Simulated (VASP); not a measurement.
Runs of VASP 6.6.1 on Cu5C2. The cell holds a slab with vacuum, 7 atoms: a = 2.556 Å, b = 2.556 Å, c = 24.598 Å, α = 90.00°, β = 90.00°, γ = 120.00°. The cell was built by a generator and needn't be a form met in nature.

```tsv
level	potentials or basis	gap on the mesh (eV)	largest force (eV/Å)
PBE+TS	VASP PAW PBE potentials, release 64 (Cu, C)	none	(a)
LDA	VASP PAW LDA potentials, release 64 (Cu, C)	none	0.49
PBE+D4	VASP PAW PBE potentials, release 64 (Cu, C)	none	0.16
PBE	VASP PAW PBE potentials, release 64 (Cu, C)	none	0.08
PBE+D3(BJ)	VASP PAW PBE potentials, release 64 (Cu, C)	none	0.16
```

Alike in all rows: task single point; no spin polarisation; cell as given; k mesh 12 × 12 × 1; cutoff (eV) 520; smearing fermi-dirac 0.05 eV.

**Question.** Fill in the values left out.

**Answer.** (a) 0.20.

Caveats: atom-pairwise D2, TS and ULG terms overbind metals (some runs).

A gap of «none» marks a metal or a gap under the smearing width.

Cost: 5 timed runs behind this (inputs of 7 atoms) needed 4.1 to 4.9 min of wall time each (median 4.3 min), on one MPI rank of Intel Xeon Platinum 8259CL (Skylake/Cascade Lake). The hosts were shared with other jobs.
